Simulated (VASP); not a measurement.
```
CoMn
1.0
    2.85360     0.00000     0.00000
    0.00000     2.85360     0.00000
    0.00000     0.00000     2.85360
Mn Co
1 1
Direct
  0.00000   0.00000   0.00000
  0.50000   0.50000   0.50000
```

Level of theory: PBEsol GGA, VASP's PBE PAW potentials (set 64) (plane waves; VASP 6.6.1). Settings: 300 eV cut-off, 12×12×12 Γ-centred mesh, Gaussian smearing of 0.27 eV, potentials Mn_pv Co.

At this cut-off the stress carries a Pulay error, which pulls relaxed volumes low. Energy and stress use the plane-wave basis of the starting cell. The run has a spin-polarised start. Other spin orders were not tried in this run.

Task: The ions, cell shape and volume are relaxed. Predict the relaxed structure.

Result: 
```
CoMn
1.0
    2.80844     0.00000     0.00000
    0.00000     2.80844     0.00000
    0.00000     0.00000     2.80844
Mn Co
1 1
Cartesian
  0.00000   0.00000   0.00000
  1.40422   1.40422   1.40422
```
Space group Pm-3m (221), at a tolerance of 0.03 Å. The cell ends with 3.98 μB, on the sites 2.71 1.24 μB.

Task: How do energy and volume change from the first to the last step?

Result: The energy (σ→0) changes by -18.0 meV/atom and the volume by -4.7 %, in 3 ionic steps.

| step | E(σ→0) (eV) | max force (eV/Å) | pressure (GPa) | volume (Å³) |
|---|---|---|---|---|
| 1 | -17.3695 | 0.000 | -10.13 | 23.24 |
| 2 | -17.3461 | 0.000 | 15.39 | 20.85 |
| 3 | -17.4056 | 0.000 | -0.12 | 22.15 |

The structure comes from a computed database's MnCo entry (Pm-3m); how it stands against other phases isn't given here. This run relaxes it. Symmetry was kept, so distortions that lower it aren't found. The run is one of a series of settings (EDIFFG = -0.01, IBRION = 2, ISIF = 3, NSW = 50 against the base run), some of them coarse on purpose.
